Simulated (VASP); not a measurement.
# AlNi3 with r2SCAN + rVV10: from relaxation to properties, part 11 of 13

Aim: relax AlNi3, then compute properties on the relaxed cell. The start is a computed cell from the Materials Project.

VASP 6.6.1, plane waves and PAW; the level of theory is named at each step.

Still holding for the runs below: The magnetic order is the only one that the search above brought to convergence with its moments; longer or canted patterns were not tried. The k-mesh is coarse for a metal.

So far, moment of the cell, from the last line of the log (μB): step 2 (magnetic order: ferromagnetic) 0.855; step 8 (relaxing cell and atoms (r2SCAN + rVV10)) 0.853; step 9 (density, ELF and potential (r2SCAN + rVV10)) 0.854; step 11 (density of states (r2SCAN + rVV10)) 0.895; step 12 (field gradients at the nuclei (r2SCAN + rVV10)) 0.853.

## Step 13: Volume scan with r2SCAN + rVV10

Level of this step: r2SCAN with rVV10, spin-polarised from a ferromagnetic start; plane waves and PAW (Al, Ni) (VASP).

An equation of state needs energies on both sides of the minimum, all on one mesh and cutoff.

Input file INCAR:

```
SYSTEM = AlNi3
PREC = Accurate
ENCUT = 400
EDIFF = 1E-06
NELM = 100
ISMEAR = 1
SIGMA = 0.2
LREAL = .FALSE.
ALGO = Normal
METAGGA = R2SCAN
LUSE_VDW = .TRUE.
IVDW_NL = 2
BPARAM = 11.95
CPARAM = 0.0093
LASPH = .TRUE.
NBANDS = 25
ISPIN = 2
MAGMOM = -0.02 0.323 0.323 0.323
LMAXMIX = 4
LORBIT = 11
LWAVE = .FALSE.
LCHARG = .FALSE.
KPAR = 8
ISIF = 2
```

Input file POSCAR:

```
AlNi3
1.0
    3.4435618672      0.0000000000      0.0000000000
    0.0000000000      3.4435618672      0.0000000000
    0.0000000000      0.0000000000      3.4435618672
Al Ni
1 3
Direct
    0.0000000000      0.0000000000      0.0000000000
    0.0000000000      0.5000000000      0.5000000000
    0.5000000000      0.0000000000      0.5000000000
    0.5000000000      0.5000000000      0.0000000000
```

Input file KPOINTS:

```
Automatic mesh
0
Gamma
6 6 6
0 0 0
```

Potentials, in the order of the species: Al and Ni (PBE family, release 64).

Command:

```bash
mpirun -np 8 vasp_std
```

The log of the run:

```text
[... set-up lines as in an earlier step ...]
 entering main loop
       N       E                     dE             d eps       ncg     rms          rms(c)
Total rVV10 correction in eV:      0.8253436    38.8319069
Total rVV10 correction in eV:      0.8253436    38.8319069
Total rVV10 correction in eV:      0.8253436    38.8319069
Total rVV10 correction in eV:      0.8253436    38.8319069
Total rVV10 correction in eV:      0.8253436    38.8319069
Total rVV10 correction in eV:      0.8253436    38.8319069
Total rVV10 correction in eV:      0.8253436    38.8319069
Total rVV10 correction in eV:      0.8253436    38.8319069
DAV:   1     0.145495296757E+03    0.14550E+03   -0.12176E+04  2096   0.147E+03
DAV:   2    -0.430780889697E+02   -0.18857E+03   -0.17604E+03  2009   0.293E+02
DAV:   3    -0.514605592833E+02   -0.83825E+01   -0.81351E+01  2268   0.847E+01
DAV:   4    -0.515928455171E+02   -0.13229E+00   -0.13220E+00  2539   0.951E+00
DAV:   5    -0.515974630380E+02   -0.46175E-02   -0.46173E-02  2554   0.160E+00    0.218E+01
Total rVV10 correction in eV:      0.7502445    38.8319022
Total rVV10 correction in eV:      0.7502445    38.8319022
Total rVV10 correction in eV:      0.7502445    38.8319022
Total rVV10 correction in eV:      0.7502445    38.8319022
Total rVV10 correction in eV:      0.7502445    38.8319022
Total rVV10 correction in eV:      0.7502445    38.8319022
Total rVV10 correction in eV:      0.7502445    38.8319022
Total rVV10 correction in eV:      0.7502445    38.8319022
DAV:   6    -0.480710901131E+02    0.35264E+01   -0.43874E+01  2231   0.123E+02    0.203E+01
Total rVV10 correction in eV:      0.7830927    38.8319019
Total rVV10 correction in eV:      0.7830927    38.8319019
Total rVV10 correction in eV:      0.7830927    38.8319019
Total rVV10 correction in eV:      0.7830927    38.8319019
Total rVV10 correction in eV:      0.7830927    38.8319019
Total rVV10 correction in eV:      0.7830927    38.8319019
Total rVV10 correction in eV:      0.7830927    38.8319019
Total rVV10 correction in eV:      0.7830927    38.8319019
DAV:   7    -0.433317624518E+02    0.47393E+01   -0.12037E+01  2340   0.610E+01    0.358E+00
Total rVV10 correction in eV:      0.7783633    38.8319020
Total rVV10 correction in eV:      0.7783633    38.8319020
Total rVV10 correction in eV:      0.7783633    38.8319020
Total rVV10 correction in eV:      0.7783633    38.8319020
Total rVV10 correction in eV:      0.7783633    38.8319020
Total rVV10 correction in eV:      0.7783633    38.8319020
Total rVV10 correction in eV:      0.7783633    38.8319020
Total rVV10 correction in eV:      0.7783633    38.8319020
DAV:   8    -0.433802048706E+02   -0.48442E-01   -0.30892E-01  2275   0.503E+00    0.219E+00
Total rVV10 correction in eV:      0.7728702    38.8319020
Total rVV10 correction in eV:      0.7728702    38.8319020
Total rVV10 correction in eV:      0.7728702    38.8319020
Total rVV10 correction in eV:      0.7728702    38.8319020
Total rVV10 correction in eV:      0.7728702    38.8319020
Total rVV10 correction in eV:      0.7728702    38.8319020
Total rVV10 correction in eV:      0.7728702    38.8319020
Total rVV10 correction in eV:      0.7728702    38.8319020
DAV:   9    -0.433777499097E+02    0.24550E-02   -0.51685E-02  2732   0.427E+00    0.788E-01
Total rVV10 correction in eV:      0.7715858    38.8319020
Total rVV10 correction in eV:      0.7715858    38.8319020
Total rVV10 correction in eV:      0.7715858    38.8319020
Total rVV10 correction in eV:      0.7715858    38.8319020
Total rVV10 correction in eV:      0.7715858    38.8319020
Total rVV10 correction in eV:      0.7715858    38.8319020
Total rVV10 correction in eV:      0.7715858    38.8319020
Total rVV10 correction in eV:      0.7715858    38.8319020
DAV:  10    -0.433791796331E+02   -0.14297E-02   -0.13197E-02  2391   0.130E+00    0.340E-01
Total rVV10 correction in eV:      0.7713495    38.8319020
Total rVV10 correction in eV:      0.7713495    38.8319020
Total rVV10 correction in eV:      0.7713495    38.8319020
Total rVV10 correction in eV:      0.7713495    38.8319020
Total rVV10 correction in eV:      0.7713495    38.8319020
Total rVV10 correction in eV:      0.7713495    38.8319020
Total rVV10 correction in eV:      0.7713495    38.8319020
Total rVV10 correction in eV:      0.7713495    38.8319020
DAV:  11    -0.433795204468E+02   -0.34081E-03   -0.98759E-04  2318   0.386E-01    0.185E-01
Total rVV10 correction in eV:      0.7710404    38.8319020
Total rVV10 correction in eV:      0.7710404    38.8319020
Total rVV10 correction in eV:      0.7710404    38.8319020
Total rVV10 correction in eV:      0.7710404    38.8319020
Total rVV10 correction in eV:      0.7710404    38.8319020
Total rVV10 correction in eV:      0.7710404    38.8319020
Total rVV10 correction in eV:      0.7710404    38.8319020
Total rVV10 correction in eV:      0.7710404    38.8319020
DAV:  12    -0.433795369474E+02   -0.16501E-04   -0.25297E-04  2466   0.257E-01    0.687E-02
Total rVV10 correction in eV:      0.7711848    38.8319020
Total rVV10 correction in eV:      0.7711848    38.8319020
Total rVV10 correction in eV:      0.7711848    38.8319020
Total rVV10 correction in eV:      0.7711848    38.8319020
Total rVV10 correction in eV:      0.7711848    38.8319020
Total rVV10 correction in eV:      0.7711848    38.8319020
Total rVV10 correction in eV:      0.7711848    38.8319020
Total rVV10 correction in eV:      0.7711848    38.8319020
DAV:  13    -0.433795260563E+02    0.10891E-04   -0.82098E-05  2311   0.153E-01    0.126E-02
Total rVV10 correction in eV:      0.7711981    38.8319020
Total rVV10 correction in eV:      0.7711981    38.8319020
Total rVV10 correction in eV:      0.7711981    38.8319020
Total rVV10 correction in eV:      0.7711981    38.8319020
Total rVV10 correction in eV:      0.7711981    38.8319020
Total rVV10 correction in eV:      0.7711981    38.8319020
Total rVV10 correction in eV:      0.7711981    38.8319020
Total rVV10 correction in eV:      0.7711981    38.8319020
DAV:  14    -0.433795250675E+02    0.98885E-06   -0.49827E-06  2144   0.245E-02
Total rVV10 correction in eV:      0.7712319    38.8319020
Total rVV10 correction in eV:      0.7712319    38.8319020
Total rVV10 correction in eV:      0.7712319    38.8319020
Total rVV10 correction in eV:      0.7712319    38.8319020
Total rVV10 correction in eV:      0.7712319    38.8319020
Total rVV10 correction in eV:      0.7712319    38.8319020
Total rVV10 correction in eV:      0.7712319    38.8319020
Total rVV10 correction in eV:      0.7712319    38.8319020
Total rVV10 correction in eV:      0.7712081    38.8319020
Total rVV10 correction in eV:      0.7712081    38.8319020
Total rVV10 correction in eV:      0.7712081    38.8319020
Total rVV10 correction in eV:      0.7712081    38.8319020
Total rVV10 correction in eV:      0.7712081    38.8319020
Total rVV10 correction in eV:      0.7712081    38.8319020
Total rVV10 correction in eV:      0.7712081    38.8319020
Total rVV10 correction in eV:      0.7712081    38.8319020
   1 F= -.43379525E+02 E0= -.43381860E+02  d E =0.700593E-02  mag=     0.8338
```

It took 40 s on 8 MPI ranks of Intel Xeon Platinum 8259CL at 2.50GHz (Skylake/Cascade Lake), shared host; peak memory 1.9 GiB; 5.2 min of CPU time.

OUTCAR, selected parts (step 13):

```text
   ENCUT  =  400.0 eV  29.40 Ry    5.42 a.u.   5.62  5.62  5.62*2*pi/ulx,y,z

   NELECT =      33.0000    total number of electrons

 E-fermi :  10.7691

 spin component 1
 k-point     1 :       0.0000    0.0000    0.0000
  band No.  band energies     occupation
    ...
     12       9.9083      1.00000
     13      10.2915      1.00188
     14      10.4384      1.02062
     15      10.4384      1.02062
     16      10.4384      1.02062
     17      11.6885     -0.00000
     18      11.6885     -0.00000
     19      11.6885     -0.00000
     20      18.0110      0.00000
     21      18.0110      0.00000
    ...

 k-point     2 :       0.1667    0.0000    0.0000
  band No.  band energies     occupation
    ...
     13       9.8558      1.00000
     14       9.9093      1.00000
     15      10.1517      1.00006
     16      10.4388      1.02070
     17      10.4917      1.03223
     18      12.7403     -0.00000
     19      12.7403     -0.00000
     20      17.9378      0.00000
     21      18.8133      0.00000
     22      20.7293      0.00000
    ...

  Total        3.7849816      3.7849816      3.7849816      0.0000000      0.0000000     -0.0000000
  in kB      148.5082851    148.5082851    148.5082851      0.0000000      0.0000000     -0.0000000
  external PRESSURE =     148.5082851 kB  Pullay stress =       0.0000000 kB

 POSITION                                       TOTAL-FORCE (eV/Angst)
 -----------------------------------------------------------------------------------
      0.00000      0.00000      0.00000         0.000000      0.000000      0.000000
      0.00000      1.72178      1.72178         0.000000      0.000000      0.000000
      1.72178      0.00000      1.72178         0.000000      0.000000      0.000000
      1.72178      1.72178      0.00000         0.000000      0.000000      0.000000
 -----------------------------------------------------------------------------------
    total drift:                                0.000000     -0.000000     -0.000000

  FREE ENERGIE OF THE ION-ELECTRON SYSTEM (eV)
  ---------------------------------------------------
  free  energy   TOTEN  =       -43.3795250675 eV

  energy  without entropy=      -43.3865309938  energy(sigma->0) =      -43.38186038

 magnetization (x)
# of ion       s       p       d       tot
------------------------------------------
    1       -0.003  -0.016   0.000  -0.019
    2       -0.007  -0.029   0.346   0.309
    3       -0.007  -0.029   0.346   0.309
    4       -0.007  -0.029   0.346   0.309
--------------------------------------------------
tot         -0.025  -0.103   1.038   0.909

[... 4 parts as in an earlier step ...]

[... 17 further parts left out ...]
```

The scan keeps the cell's shape and the fractional positions fixed.

This step gave:

```yaml
scf_cycles: 14
free_energy_toten: -43.38 eV
energy_at_zero_smearing: -43.38 eV
fermi_energy: 10.77 eV
pressure: 14.85 GPa
moment_of_the_cell_from_the_last_line_of_the_log: 0.8338 μB
```

The pressure here is 14.85 GPa.

(Part 11 of 13 ends here.)

[Lines on the potential files, build, host, timing and source positions are cut from VASP's logs without a mark.]

[Logs are printed without paths, hosts, clocks, repeated set-up lines and the standing remarks that a program may print on its own settings, such as how far it seeks lower states.]

[Hosts, paths, dates, database ids (printed as entryN), source tags and the programs' standing remarks are cut or masked in the printed files.]

[A measured line is paired with the nearest computed mode of its activity, which favours agreement.]

[In band tables of VASP the shares of atoms and orbitals are scaled to a sum of 1 inside the atoms' spheres.]
